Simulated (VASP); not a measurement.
The system is Sc7VN8.

```
Sc V N
1.0
    -4.30620    4.30620    0.00000
    -4.30620    0.00000    4.30620
     0.00000    4.30620    4.30620
Sc V N
7 1 8
Direct
  0.00000 0.00000 0.00000
  0.50000 0.00000 0.00000
  0.00000 0.50000 0.00000
  0.00000 0.00000 0.50000
  0.50000 0.50000 0.00000
  0.50000 0.00000 0.50000
  0.00000 0.50000 0.50000
  0.50000 0.50000 0.50000
  0.75000 0.75000 0.75000
  0.25000 0.75000 0.75000
  0.75000 0.25000 0.75000
  0.75000 0.75000 0.25000
  0.25000 0.25000 0.75000
  0.25000 0.75000 0.25000
  0.75000 0.25000 0.25000
  0.25000 0.25000 0.25000
```

The cell was built by a generator and needn't be a form met in nature.

```yaml
Program: VASP 6.6.1
Task: relaxation of cell and atoms
Functional: PBE
Potentials_or_basis: VASP PAW PBE potentials, release 64 (Sc_sv, V_sv, N)
Cutoff: 600 eV
k_mesh: 8 × 8 × 8
Occupations: methfessel-paxton, width 0.1 eV
Spin: no spin polarisation
```

At the start: pressure 27.3 GPa; volume 9.98 Å³/atom.

Problem. How do energy, volume and symmetry change on relaxing?

Solution. Over 9 steps the energy falls by 99.0 meV/atom and the volume is 11.06 Å³/atom (+10.8 %); space group Fm-3m (No. 225, to 0.05 Å).

The path:
| step | energy change (eV) | largest force (eV/Å) | pressure (GPa) | volume (Å³) |
| --- | --- | --- | --- | --- |
| 1 | 0.0000 | 1.3298 | 27.31 | 159.70 |
| 2 | 0.2963 | 0.0426 | -21.21 | 202.35 |
| 3 | -1.5275 | 0.5003 | -1.42 | 178.38 |
| 4 | -1.5287 | 0.5172 | -0.82 | 177.86 |
| 5 | -1.5283 | 0.5294 | -0.38 | 177.49 |
| 6 | -1.5770 | 0.1878 | 0.30 | 176.79 |
| 7 | -1.5828 | 0.0171 | 0.68 | 176.45 |
| 8 | -1.5829 | 0.0204 | -0.67 | 177.58 |
| 9 | -1.5841 | 0.0009 | -0.01 | 177.02 |

Final structure:
```
CELL_PARAMETERS angstrom
-4.45657 4.45657 0.00000
-4.45657 0.00000 4.45657
0.00000 4.45657 4.45657
ATOMIC_POSITIONS crystal
Sc 0.00000 0.00000 0.00000
Sc 0.50000 0.00000 0.00000
Sc 0.00000 0.50000 0.00000
Sc 0.00000 0.00000 0.50000
Sc 0.50000 0.50000 0.00000
Sc 0.50000 0.00000 0.50000
Sc 0.00000 0.50000 0.50000
V 0.50000 0.50000 0.50000
N 0.75000 0.75000 0.75000
N 0.25747 0.74253 0.74253
N 0.74253 0.25747 0.74253
N 0.74253 0.74253 0.25747
N 0.25747 0.25747 0.74253
N 0.25747 0.74253 0.25747
N 0.74253 0.25747 0.25747
N 0.25000 0.25000 0.25000
```

Caveat: the run has no spin polarisation.

The PBE cell relaxation behind this (16 atoms in its input) took 15 min of wall time on 4 MPI ranks of AMD EPYC 9R45 (Zen 5). Command: `mpirun -np 4 vasp_std > vasp.out`. The host was shared with other jobs.
